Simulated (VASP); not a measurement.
Consider the following.

```xyz
4
Lattice="1.8872 -3.2687 0.0000 1.8872 3.2687 0.0000 0.0000 0.0000 12.0643" Properties=species:S:1:pos:R:3 pbc="T T T"
La     1.6872    -3.2687     6.0321
La     1.8872    -3.2687     0.0000
La     1.8872     1.0896     3.0161
La     1.8872    -1.0896     9.0482
```

The numbers are results of PBE GGA, VASP's PBE PAW potentials (set 64) (plane waves; VASP), not measurements. Numerical set-up: 480 eV cut-off, 10×10×4 Γ-centred mesh, first-order Methfessel-Paxton smearing of 0.10 eV, potentials La.

Q: Give the force on each atom (eV/Å).

A: 
```csv
atom,Fx,Fy,Fz
La1,0.101,0.000,0.000
La2,-0.012,0.000,0.000
La3,-0.044,0.003,0.001
La4,-0.044,-0.003,-0.001
```

Q: Give the stress tensor in GPa (positive for a compressed cell).

A: 
```
 0.09   0.00   0.00
 0.00   0.08  -0.03
 0.00  -0.03   0.05
```
The pressure is its mean diagonal, 0.07 GPa.

The compound is La in the dhcp structure. This cell was strained or had an atom moved on purpose.
